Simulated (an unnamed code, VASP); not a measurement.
# AlP in two plane-wave programs, part 2 of 2

Aim: how closely do two programs agree when they are given the same cell, functional and k mesh? The structure shown is the end of the unnamed-code relaxation below.

VASP 6.6.1 and the unnamed code.

So far. Step 3 (VASP: single point, PBEsol, pair 1): The run ends at a pressure of 0.05 GPa.

**6. VASP: single point, PBEsol, pair 2**

Level of this step: PBEsol; plane waves and PAW (P, Al) (VASP).

The same cell, functional, mesh and smearing now go to VASP, with its own data sets.

File INCAR:

```
SYSTEM = AlP
PREC = Accurate
ENCUT = 500
EDIFF = 1E-06
NELM = 120
ISMEAR = -1
SIGMA = 0.02
LREAL = .FALSE.
ALGO = Normal
GGA = PS
NBANDS = 14
LORBIT = 11
LWAVE = .FALSE.
LCHARG = .FALSE.
ISIF = 2
LASPH = .TRUE.
GGA_COMPAT = .FALSE.
EFERMI = MIDGAP
```

File POSCAR:

```
AlP
1.0
    3.8953853982      0.0000000000      0.0000000000
    0.0000000000      3.8953853982      0.0000000000
    0.0000000000      0.0000000000      5.3607950200
P Al
2 2
Direct
    0.5000000000      0.0000000000      0.7500000000
    0.0000000000      0.5000000000      0.2500000000
    0.0000000000      0.0000000000      0.0000000000
    0.5000000000      0.5000000000      0.5000000000
```

File KPOINTS:

```
Automatic mesh
0
Gamma
7 7 5
0 0 0
```

The projector-augmented-wave data sets are P and Al (PBE family, release 64).

Run with:

```console
mpirun -np 1 vasp_std
```

Numbers of over 12 decimals in the logs are rounded to 6 here.

What it wrote:

```text
[banner, memory and clock lines left out]
running    1 mpi-ranks, on    1 nodes
[...]
[... a notice as in an earlier step ...]

 LDA part: xc-table for (Slater+PW92), standard interpolation
 POSCAR, INCAR and KPOINTS ok, starting setup
[...]
entering main loop
       N       E                     dE             d eps       ncg     rms          rms(c)
DAV:   1     0.356400785350E+02    0.35640E+02   -0.56765E+03   840   0.873E+02
DAV:   2    -0.196748608104E+02   -0.55315E+02   -0.50248E+02  1228   0.133E+02
DAV:   3    -0.226787084268E+02   -0.30038E+01   -0.29805E+01  1134   0.314E+01
DAV:   4    -0.227184203314E+02   -0.39712E-01   -0.39706E-01   972   0.469E+00
[...]
DAV:  10    -0.219823272472E+02   -0.10193E-03   -0.15793E-04  1004   0.815E-02    0.155E-02
DAV:  11    -0.219823267398E+02    0.50741E-06   -0.24292E-05  1076   0.259E-02    0.197E-02
DAV:  12    -0.219823264130E+02    0.32675E-06   -0.48868E-06  1008   0.116E-02
   1 F= -.21982326E+02 E0= -.21982326E+02  d E =-.201240E-15
```

From OUTCAR (step 6):

```text
  Total        0.0242133      0.0242133      0.8015480      0.0000000      0.0000000      0.0000000
  in kB        0.4769074      0.4769074     15.7873790      0.0000000      0.0000000      0.0000000
  external PRESSURE =       5.5803979 kB  Pullay stress =       0.0000000 kB

 POSITION                                       TOTAL-FORCE (eV/Angst)
 -----------------------------------------------------------------------------------
      1.94769      0.00000      4.02060        -0.000000      0.000000     -0.000000
      0.00000      1.94769      1.34020        -0.000000      0.000000     -0.000000
      0.00000      0.00000      0.00000        -0.000000     -0.000000      0.000000
      1.94769      1.94769      2.68040         0.000000     -0.000000      0.000000
 -----------------------------------------------------------------------------------
    total drift:                                0.000000     -0.000000     -0.000000

  FREE ENERGIE OF THE ION-ELECTRON SYSTEM (eV)
  ---------------------------------------------------
  free  energy   TOTEN  =       -21.9823264130 eV

  energy  without entropy=      -21.9823264130  energy(sigma->0) =      -21.98232641

[... 1 part as in an earlier step ...]

[... 2 further parts left out ...]
[key lines of the parts left out:]
E-fermi :   5.2550
```

The run ends at a pressure of 0.56 GPa.

**7. Comparison**

Compared:

```
              quantity  unnamed  VASP  difference
        pressure (GPa)    0.51   0.56       -0.05
gap on the k mesh (eV)   1.266  1.264      +0.002
```

A gap on the mesh is an upper bound, since the band edges may lie between its points.

**8. The unnamed code: relaxation, PBEsol**

This run makes the geometry at which the two programs are then compared. The cell compared in this pair holds 81.60 Å³, against 81.34 Å³ for the pair before.

The structure compared here is the end of the unnamed-code relaxation.

File input.yaml:

```yaml
crystal:
  lattice:
    - [3.8776850375, 0.0, 0.0]
    - [0.0, 3.8776850375, 0.0]
    - [0.0, 0.0, 5.41549701]
  atoms:
    - { symbol: P, position: [0.5, 0.0, 0.75] }
    - { symbol: P, position: [0.0, 0.5, 0.25] }
    - { symbol: Al, position: [0.0, 0.0, 0.0] }
    - { symbol: Al, position: [0.5, 0.5, 0.5] }
kpoints:
  mp_grid: { grid: [7, 7, 5] }
scf:
  occupations: { method: fermi_dirac, width: 0.02 }
hamiltonian:
  xc: pbesol
  pseudopotentials: { kind: paw, paw: { folder: soft_1 }, xc_functional: pbe }
basis:
  ecutwfc: 600
output:
  forces: true
  stress: true
  write_density: true
  write_potential: true
  elf: true
  volumetric_format: npy
relax:
  f_tol: 0.005
  max_steps: 70
  cell: { stress_tol: 0.02, p_target: 0, fix: [c, alpha, beta, gamma] }
```

Run with:

```console
dft run input.yaml --threads 4 --pin off --max-ram 10240MiB --backend cpu --events-out ev --progress --plain --runs-dir out
```

What it wrote:

```text
[...]
Crystal: 4 atoms, lattice volume = 81.430 Å³
Basis set: ecut = 600 eV, 2717 PW (Γ), exchange–correlation on 64×64×90 points (8 copies of the dense FFT grid, shifted against one another)
Bands: 12, of which v1, the nominal top of the filled ones, is band 8 counted from 1 (7 counted from 0)
Symmetry: 16 space group operations
[...]
k-points: 30 of 245 (time reversal used)
[...]
k-point 29: bands = [... 4 lower, 1.5264, 1.7992, 2.5059, 2.7091, 8.3698, 8.8545, 10.0034, 10.4785]
--- Relaxed structure (3 steps of the walk, 3 accepted, 1 SCFs on fresh bases) ---
[...]
cell:  # Å, volume = 81.5991 Å³
    - [3.881715, 0, 0]
    - [0, 3.881715, 0]
    - [0, 0, 5.41549701]
  atoms:
    - { symbol: P, position: [0.5, 0, 0.75] }
    - { symbol: P, position: [0, 0.5, 0.250000] }
    - { symbol: Al, position: [0, 0, 0] }
    - { symbol: Al, position: [0.5, 0.5, 0.500000] }
[key lines of the parts left out:]
SCF converged after 6 iterations
Free energy (F): -2531.470653 eV
Fermi energy:    5.677189 eV
P = ⅓ Tr σ = 0.2570 GPa (2.570 kbar)
```

Together with a second run for the bands (not shown), it took 7.5 s on 4 threads of Arm Neoverse V2, shared host.

**9. VASP: single point, PBEsol, pair 3**

The same cell, functional, mesh and smearing now go to VASP, with its own data sets.

INCAR is that of step 6.

File POSCAR:

```
AlP
1.0
    3.8817146399      0.0000000000      0.0000000000
    0.0000000000      3.8817146399      0.0000000000
    0.0000000000      0.0000000000      5.4154970100
P Al
2 2
Direct
    0.5000000000      0.0000000000      0.7500000000
    0.0000000000      0.5000000000      0.2500000000
    0.0000000000      0.0000000000      0.0000000000
    0.5000000000      0.5000000000      0.5000000000
```

KPOINTS is that of step 6.

Run with:

```console
mpirun -np 1 vasp_std
```

What it wrote:

```text
[... set-up lines as in an earlier step ...]
 entering main loop
       N       E                     dE             d eps       ncg     rms          rms(c)
DAV:   1     0.354440072776E+02    0.35444E+02   -0.57042E+03   840   0.871E+02
DAV:   2    -0.196663547665E+02   -0.55110E+02   -0.50667E+02  1136   0.137E+02
DAV:   3    -0.226812470762E+02   -0.30149E+01   -0.29967E+01  1158   0.320E+01
DAV:   4    -0.227218432782E+02   -0.40596E-01   -0.40586E-01   948   0.470E+00
[...]
DAV:  10    -0.219883936530E+02   -0.10378E-03   -0.15834E-04   992   0.816E-02    0.154E-02
DAV:  11    -0.219883930210E+02    0.63198E-06   -0.24338E-05  1094   0.259E-02    0.194E-02
DAV:  12    -0.219883927080E+02    0.31296E-06   -0.46512E-06   990   0.114E-02
   1 F= -.21988393E+02 E0= -.21988393E+02  d E =-.222558E-16
```

Parts of OUTCAR (step 9):

```text
  Total        0.0240591      0.0240591      0.4165686      0.0000000      0.0000000      0.0000000
  in kB        0.4723932      0.4723932      8.1792151      0.0000000      0.0000000      0.0000000
  external PRESSURE =       3.0413338 kB  Pullay stress =       0.0000000 kB

 POSITION                                       TOTAL-FORCE (eV/Angst)
 -----------------------------------------------------------------------------------
      1.94086      0.00000      4.06162        -0.000000     -0.000000      0.000000
      0.00000      1.94086      1.35387        -0.000000      0.000000      0.000000
      0.00000      0.00000      0.00000         0.000000     -0.000000      0.000000
      1.94086      1.94086      2.70775        -0.000000      0.000000      0.000000
 -----------------------------------------------------------------------------------
    total drift:                               -0.000000     -0.000000     -0.000000

  FREE ENERGIE OF THE ION-ELECTRON SYSTEM (eV)
  ---------------------------------------------------
  free  energy   TOTEN  =       -21.9883927080 eV

  energy  without entropy=      -21.9883927080  energy(sigma->0) =      -21.98839271

[... 1 part as in an earlier step ...]

[... 2 further parts left out ...]
[key lines of the parts left out:]
E-fermi :   5.2310
```

The run ends at a pressure of 0.30 GPa.

**10. Differences**

The two programs side by side:

```
              quantity  unnamed  VASP  difference
        pressure (GPa)    0.26   0.30       -0.05
gap on the k mesh (eV)   1.358  1.356      +0.002
```

A gap on the mesh is an upper bound, since the band edges may lie between its points.

**11. Summary of results**

| Quantity | Value |
| --- | --- |
| difference in gap on the k mesh (single point, PBEsol, pair 1) | 0.0021 eV |
| difference in gap on the k mesh (single point, PBEsol, pair 2) | 0.0023 eV |
| difference in gap on the k mesh (single point, PBEsol, pair 3) | 0.0023 eV |

The difference in gap on the k mesh is 0.0023 eV (single point, PBEsol, pair 3), within the 0.08 eV picked in this series as the mark of a large difference. 4 further pairs of this series are not shown here. How closely two codes agree says nothing of how well the functional describes the real material.

[Lines on the potential files, build, host, timing and source positions are cut from VASP's logs without a mark.]

[Logs are printed without paths, hosts, clocks, repeated set-up lines and the standing remarks that a program may print on its own settings, such as how far it seeks lower states.]

[Hosts, paths, dates, database ids (printed as entryN), source tags and the programs' standing remarks are cut or masked in the printed files.]

[VASP runs that did not converge can be left out without a line of their own.]
